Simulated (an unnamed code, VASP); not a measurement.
# Cross-check of Ni (Ni wire along [100], 16 atoms a period) between VASP and the unnamed code, part 2 of 2

Aim: how closely do two programs agree when they are given the same cell, functional and k mesh? The cell is taken from a series of runs on this material, whose earlier steps may have relaxed, scaled, displaced or heated it; both programs get it as it stands.

VASP 6.6.1 and the unnamed code.

So far: Set-up; the unnamed code: single point, PBE.

## (3) VASP: single point, PBE

Level of this step: PBE, spin-polarised from a ferromagnetic start; plane waves and PAW (Ni) (VASP).

The same cell, functional, mesh and smearing now go to VASP, with its own data sets.

Lines of VASP's logs that name or quote its potential files are left out.

The input, INCAR:

```
SYSTEM = Ni
PREC = Accurate
ENCUT = 520
EDIFF = 1E-06
NELM = 200
ISMEAR = -1
SIGMA = 0.05
LREAL = .FALSE.
ALGO = Normal
GGA = PE
NBANDS = 114
ISPIN = 2
MAGMOM = 0.8 0.77 0.75 0.72 0.74 0.72 0.72 0.74 0.68 0.77 0.7 0.76 0.79 0.75 0.74 0.74
LASPH = .TRUE.
LMAXMIX = 4
LORBIT = 11
LWAVE = .FALSE.
LCHARG = .FALSE.
ISIF = 2
GGA_COMPAT = .FALSE.
KPAR = 4
```

The input, POSCAR:

```
Ni
1.0
   13.8400000000      0.0000000000      0.0000000000
    0.0000000000     12.0800000000      0.0000000000
    0.0000000000      0.0000000000      2.4238224731
Ni
16
Direct
    0.2155641830      0.4068876170      0.0000000000
    0.3223963680      0.2494921110      0.0000000000
    0.3045147780      0.5780912620      0.0000000000
    0.5207825340      0.4166980250      0.0000000000
    0.5129576950      0.7553624670      0.0000000000
    0.6272494770      0.2524635400      0.0000000000
    0.6189102240      0.5899754670      0.0000000000
    0.8284469940      0.4339618750      0.0000000000
    0.3660621900      0.4145127970      0.5000000000
    0.3612066950      0.7402003600      0.5000000000
    0.4743911940      0.2461418690      0.5000000000
    0.4630928610      0.5837414940      0.5000000000
    0.6761112980      0.4230144560      0.5000000000
    0.6647703230      0.7552876630      0.5000000000
    0.7800712490      0.2674206040      0.5000000000
    0.7721424570      0.5953576660      0.5000000000
```

The input, KPOINTS:

```
Automatic mesh
0
Gamma
1 1 34
0 0 0
```

The projector-augmented-wave data sets are Ni (PBE family, release 64).

Command:

```bash
> mpirun -np 4 vasp_std
```

Numbers of over 12 decimals in the logs are rounded to 6 here.

Log:

```text
[banner, memory and clock lines left out]
running    4 mpi-ranks, on    1 nodes
 distrk:  each k-point on    1 cores,    4 groups
 distr:  one band on    1 cores,    1 groups

 POSCAR found type information on POSCAR Ni
 POSCAR found :  1 types and      16 ions
 LDA part: xc-table for (Slater+PW92), standard interpolation
 POSCAR, INCAR and KPOINTS ok, starting setup
 FFT: planning ... GRIDC
 FFT: planning ... GRID_SOFT
 FFT: planning ... GRID
 WAVECAR not read
 entering main loop
       N       E                     dE             d eps       ncg     rms          rms(c)
DAV:   1     0.123316023107E+04    0.12332E+04   -0.68789E+04  8216   0.161E+03
DAV:   2     0.350711372836E+02   -0.11981E+04   -0.11292E+04  8208   0.346E+02
DAV:   3    -0.863947504793E+02   -0.12147E+03   -0.10493E+03  8420   0.146E+02
DAV:   4    -0.908143630444E+02   -0.44196E+01   -0.43634E+01  9024   0.312E+01
DAV:   5    -0.908834095641E+02   -0.69047E-01   -0.69038E-01 11128   0.292E+00    0.367E+01
DAV:   6    -0.102286587923E+03   -0.11403E+02   -0.11579E+02  9336   0.128E+02    0.660E+01
DAV:   7    -0.937039162165E+02    0.85827E+01   -0.10362E+02  9270   0.137E+02    0.430E+01
DAV:   8    -0.900396860703E+02    0.36642E+01   -0.31494E+01  9142   0.893E+01    0.563E+01
DAV:   9    -0.832549590986E+02    0.67847E+01   -0.55184E+01  9384   0.620E+01    0.328E+01
DAV:  10    -0.852706997026E+02   -0.20157E+01   -0.17307E+01  9354   0.652E+01    0.472E+01
DAV:  11    -0.841479143117E+02    0.11228E+01   -0.41486E+01  9784   0.576E+01    0.359E+01
DAV:  12    -0.814514795376E+02    0.26964E+01   -0.14897E+01  8956   0.504E+01    0.314E+01
DAV:  13    -0.786313052938E+02    0.28202E+01   -0.67654E+00  9034   0.342E+01    0.234E+01
DAV:  14    -0.784519665527E+02    0.17934E+00   -0.67401E+00  9448   0.313E+01    0.252E+01
[...]
DAV:  43    -0.771906750945E+02   -0.54792E-04   -0.19408E-05  8558   0.481E-02    0.289E-02
DAV:  44    -0.771907161297E+02   -0.41035E-04   -0.10484E-05  8348   0.312E-02    0.312E-02
DAV:  45    -0.771907465350E+02   -0.30405E-04   -0.62061E-06  7778   0.240E-02    0.249E-02
DAV:  46    -0.771907664198E+02   -0.19885E-04   -0.28680E-06  6254   0.179E-02    0.126E-02
DAV:  47    -0.771907793893E+02   -0.12969E-04   -0.21766E-06  6204   0.105E-02    0.598E-03
DAV:  48    -0.771907839931E+02   -0.46038E-05   -0.10490E-06  5768   0.605E-03    0.461E-03
DAV:  49    -0.771907850817E+02   -0.10886E-05   -0.21821E-07  5410   0.445E-03    0.372E-03
DAV:  50    -0.771907858655E+02   -0.78380E-06   -0.23394E-07  5304   0.374E-03
   1 F= -.77190786E+02 E0= -.77049242E+02  d E =-.283088E+00  mag=    11.0896
```

Parts of OUTCAR (step 3):

```text
ion  position               nearest neighbor table
   1  0.216  0.407  0.000-   3 2.41   2 2.41   9 2.41   9 2.41
   2  0.322  0.249  0.000-   1 2.41   9 2.41   9 2.41  11 2.43  11 2.43
   3  0.305  0.578  0.000-   1 2.41  10 2.43  10 2.43   9 2.47   9 2.47  12 2.51  12 2.51
   4  0.521  0.417  0.000-   9 2.46   9 2.46  13 2.47  13 2.47   6 2.47  11 2.48  11 2.48  12 2.49
                            12 2.49   7 2.50
   5  0.513  0.755  0.000-  14 2.43  14 2.43  10 2.43  10 2.43   7 2.48  12 2.50  12 2.50
   6  0.627  0.252  0.000-  11 2.44  11 2.44  15 2.44  15 2.44   4 2.47  13 2.48  13 2.48
   7  0.619  0.590  0.000-  14 2.42  14 2.42  16 2.44  16 2.44  12 2.47  12 2.47   5 2.48  13 2.48
                            13 2.48   4 2.50
   8  0.828  0.434  0.000-  16 2.42  16 2.42  13 2.44  13 2.44  15 2.44  15 2.44
   9  0.366  0.415  0.500-   2 2.41   2 2.41   1 2.41   1 2.41  12 2.45   4 2.46   4 2.46   3 2.47
                             3 2.47  11 2.53
  10  0.361  0.740  0.500-  12 2.36   5 2.43   5 2.43   3 2.43   3 2.43
  11  0.474  0.246  0.500-   2 2.43   2 2.43   6 2.44   6 2.44   4 2.48   4 2.48   9 2.53
  12  0.463  0.584  0.500-  10 2.36   9 2.45   7 2.47   7 2.47   4 2.49   4 2.49   5 2.50   5 2.50
                             3 2.51   3 2.51
  13  0.676  0.423  0.500-  15 2.37   8 2.44   8 2.44   4 2.47   4 2.47  16 2.47   7 2.48   7 2.48
                             6 2.48   6 2.48
  14  0.665  0.755  0.500-   7 2.42   7 2.42   5 2.43   5 2.43  16 2.44
  15  0.780  0.267  0.500-  13 2.37   8 2.44   8 2.44   6 2.44   6 2.44
  16  0.772  0.595  0.500-   8 2.42   8 2.42  14 2.44   7 2.44   7 2.44  13 2.47

  LATTYP: Found a simple orthorhombic cell.
 ALAT       =     2.4238224731
 B/A-ratio  =     4.9838633539
 C/A-ratio  =     5.7099891405

 Subroutine GETGRP returns: Found  2 space group operations
 (whereof  2 operations were pure point group operations)

The static configuration has the point symmetry C_1h.

 Found     18 irreducible k-points:

   k-points           NKPTS =     18   k-points in BZ     NKDIM =     18   number of bands    NBANDS=    114

   dimension x,y,z NGX =   108 NGY =   90 NGZ =   18
   dimension x,y,z NGXF=   216 NGYF=  180 NGZF=   36

   ENCUT  =  520.0 eV  38.22 Ry    6.18 a.u.  25.73 22.46  4.51*2*pi/ulx,y,z

   NELECT =     160.0000    total number of electrons

 k-points in reciprocal lattice and weights: Automatic mesh
   0.00000000  0.00000000  0.00000000       0.029
   0.00000000  0.00000000  0.02941176       0.059
   0.00000000  0.00000000  0.05882353       0.059
   0.00000000  0.00000000  0.08823529       0.059
   0.00000000  0.00000000  0.11764706       0.059
   0.00000000  0.00000000  0.14705882       0.059
   0.00000000  0.00000000  0.17647059       0.059
   0.00000000  0.00000000  0.20588235       0.059
   0.00000000  0.00000000  0.23529412       0.059
[...]
0.00000000  0.00000000  0.47058824       0.059
   0.00000000  0.00000000  0.50000000       0.029

 average (electrostatic) potential at core
       1 -89.5464       2 -89.6101       3 -89.7307       4 -89.9846       5 -89.7321
       6 -89.7264       7 -90.0076       8 -89.6642       9 -89.9925      10 -89.6566
      11 -89.7116      12 -90.0124      13 -90.0801      14 -89.5903      15 -89.6034
      16 -89.6538

 E-fermi :   1.4798

 spin component 1
 k-point     1 :       0.0000    0.0000    0.0000
  band No.  band energies     occupation
    ...
     86       0.9413      0.99998
     87       0.9624      0.99997
     88       1.0023      0.99993
     89       1.0450      0.99983
     90       1.3658      0.90721
     91       1.7199      0.00815
     92       1.8162      0.00120
     93       2.0790      0.00001
     94       2.2925      0.00000
     95       2.7328      0.00000
    ...

 k-point     2 :       0.0000    0.0000    0.0294
  band No.  band energies     occupation
    ...
     86       0.9298      0.99998
     87       0.9465      0.99998
     88       1.0090      0.99992
     89       1.0461      0.99983
     90       1.4229      0.75731
     91       1.7741      0.00277
     92       1.8764      0.00036
     93       2.1306      0.00000
     94       2.3425      0.00000
     95       2.7662      0.00000
    ...

 k-point     3 :       0.0000    0.0000    0.0588
  band No.  band energies     occupation
    ...
     85       0.8662      1.00000
     86       0.9152      0.99999
     87       0.9394      0.99998
     88       0.9820      0.99995
     89       1.1418      0.99884
     90       1.5612      0.16402
     91       1.9104      0.00018
     92       2.0324      0.00002
     93       2.2618      0.00000
     94       2.4923      0.00000
    ...

 k-point     4 :       0.0000    0.0000    0.0882
  band No.  band energies     occupation
    ...
     85       0.8381      1.00000
     86       0.9189      0.99999
     87       0.9796      0.99995
     88       1.0401      0.99985
     89       1.2777      0.98274
     90       1.7439      0.00506
     91       2.0925      0.00000
     92       2.2467      0.00000
     93       2.4402      0.00000
     94       2.7291      0.00000
    ...

 k-point     5 :       0.0000    0.0000    0.1176
  band No.  band energies     occupation
    ...
     85       0.8354      1.00000
     86       0.9200      0.99999
     87       1.0746      0.99970
     88       1.1548      0.99850
     89       1.4399      0.68946
     90       1.9549      0.00007
     91       2.3024      0.00000
     92       2.4978      0.00000
     93       2.6544      0.00000
     94       3.0272      0.00000
    ...

 k-point     6 :       0.0000    0.0000    0.1471
  band No.  band energies     occupation
    ...
     84       0.8479      1.00000
     85       0.8821      0.99999
     86       0.9217      0.99999
     87       1.1995      0.99634
     88       1.2988      0.97391
     89       1.6232      0.05374
     90       2.1876      0.00000
     91       2.5342      0.00000
     92       2.7751      0.00000
     93       2.8999      0.00000
    ...

  Total       -0.0507477     -0.0344539      0.1847430      0.0197059      0.0000000      0.0000000
  in kB       -0.2006427     -0.1362214      0.7304235      0.0779118      0.0000000      0.0000000
  external PRESSURE =       0.1311865 kB  Pullay stress =       0.0000000 kB

  energy-cutoff  :      520.00
  volume of cell :      405.23
      direct lattice vectors                 reciprocal lattice vectors
    13.840000000  0.000000000  0.000000000     0.072254335  0.000000000  0.000000000
     0.000000000 12.080000000  0.000000000     0.000000000  0.082781457  0.000000000
     0.000000000  0.000000000  2.423822473     0.000000000  0.000000000  0.412571470

 POSITION                                       TOTAL-FORCE (eV/Angst)
 -----------------------------------------------------------------------------------
      2.98341      4.91520      0.00000        -0.002366     -0.000265      0.000000
      4.46197      3.01386      0.00000        -0.006923     -0.001968      0.000000
      4.21448      6.98334      0.00000        -0.002474     -0.006268      0.000000
      7.20763      5.03371      0.00000         0.001678     -0.004147      0.000000
      7.09933      9.12478      0.00000         0.000607      0.000673      0.000000
      8.68113      3.04976      0.00000        -0.001378     -0.001534      0.000000
      8.56572      7.12690      0.00000        -0.007181     -0.007256      0.000000
     11.46571      5.24226      0.00000         0.002618     -0.001675      0.000000
      5.06630      5.00731      1.21191         0.008480      0.002621      0.000000
      4.99910      8.94162      1.21191        -0.006355      0.006116      0.000000
      6.56557      2.97339      1.21191         0.001922      0.002215      0.000000
      6.40921      7.05160      1.21191        -0.007262      0.004169      0.000000
      9.35738      5.11001      1.21191         0.004522     -0.000058      0.000000
      9.20042      9.12387      1.21191         0.010933     -0.001282      0.000000
     10.79619      3.23044      1.21191         0.001330     -0.002750      0.000000
     10.68645      7.19192      1.21191         0.001850      0.011409      0.000000
 -----------------------------------------------------------------------------------
    total drift:                                0.004495      0.004265      0.000006

  FREE ENERGIE OF THE ION-ELECTRON SYSTEM (eV)
  ---------------------------------------------------
  free  energy   TOTEN  =       -77.1907858655 eV

  energy  without entropy=      -76.9076983555  energy(sigma->0) =      -77.04924211

 total charge
# of ion       s       p       d       tot
------------------------------------------
    1        0.486   0.288   8.353   9.127
    2        0.495   0.338   8.344   9.178
    3        0.494   0.409   8.325   9.228
    4        0.503   0.519   8.330   9.352
    5        0.499   0.412   8.322   9.233
    6        0.501   0.411   8.322   9.234
    7        0.506   0.530   8.334   9.371
    8        0.503   0.379   8.333   9.214
    9        0.513   0.541   8.343   9.397
   10        0.507   0.340   8.336   9.183
   11        0.502   0.412   8.321   9.234
   12        0.501   0.517   8.330   9.349
   13        0.506   0.532   8.329   9.367
   14        0.498   0.330   8.343   9.171
   15        0.502   0.328   8.344   9.174
   16        0.493   0.376   8.335   9.204
--------------------------------------------------
tot          8.010   6.661 133.345 148.017

 magnetization (x)
# of ion       s       p       d       tot
------------------------------------------
    1       -0.000  -0.013   0.782   0.769
    2       -0.002  -0.016   0.757   0.739
    3       -0.005  -0.023   0.738   0.710
    4       -0.007  -0.025   0.704   0.673
    5       -0.005  -0.024   0.725   0.696
    6       -0.005  -0.025   0.714   0.685
    7       -0.007  -0.025   0.708   0.676
    8       -0.003  -0.024   0.732   0.705
    9       -0.007  -0.024   0.670   0.638
   10       -0.002  -0.019   0.751   0.730
   11       -0.006  -0.025   0.693   0.662
   12       -0.007  -0.025   0.743   0.711
   13       -0.008  -0.027   0.775   0.740
   14       -0.002  -0.017   0.737   0.719
   15       -0.001  -0.017   0.731   0.713
   16       -0.004  -0.022   0.734   0.709
--------------------------------------------------
tot         -0.071  -0.349  11.694  11.274

[... 6 further parts left out ...]
```

## (4) Side by side

Known differences besides the potentials themselves: VASP starts from the moments at which the unnamed code ended; the data sets hold 288 valence electrons in the unnamed code (on its default PAW (the set named soft_2) files) and 160 in VASP; the cutoff is 420 eV in the unnamed code and 520 eV in VASP; site moments are counted in spheres of each program's own size. Total energies have different zeros and are not compared.

Compared:

| quantity | unnamed code | VASP | difference |
| --- | --- | --- | --- |
| total moment (μB) | 11.29 | 11.09 | +0.20 |
| moment on Ni1 (μB) | 0.80 | 0.77 | +0.03 |
| moment on Ni13 (μB) | 0.79 | 0.74 | +0.05 |
| moment on Ni2 (μB) | 0.77 | 0.74 | +0.04 |
| moment on Ni10 (μB) | 0.77 | 0.73 | +0.04 |
| moment on Ni14 (μB) | 0.75 | 0.72 | +0.03 |
| moment on Ni15 (μB) | 0.74 | 0.71 | +0.03 |
| moment on Ni12 (μB) | 0.76 | 0.71 | +0.05 |
| moment on Ni3 (μB) | 0.75 | 0.71 | +0.04 |

## (5) Results

* difference in total moment (single point, PBE): 0.20 μB

In words: The difference in total moment is 0.20 μB (single point, PBE). The data sets hold unlike numbers of valence electrons (288 in the unnamed code and 160 in VASP), so part of the differences may come from the potentials. How closely two codes agree says nothing of how well the functional describes the real material.

[Lines on the potential files, build, host, timing and source positions are cut from VASP's logs without a mark.]

[Logs are printed without paths, hosts, clocks, repeated set-up lines and the standing remarks that a program may print on its own settings, such as how far it seeks lower states.]

[Hosts, paths, dates, database ids (printed as entryN), source tags and the programs' standing remarks are cut or masked in the printed files.]

[VASP runs that did not converge can be left out without a line of their own.]
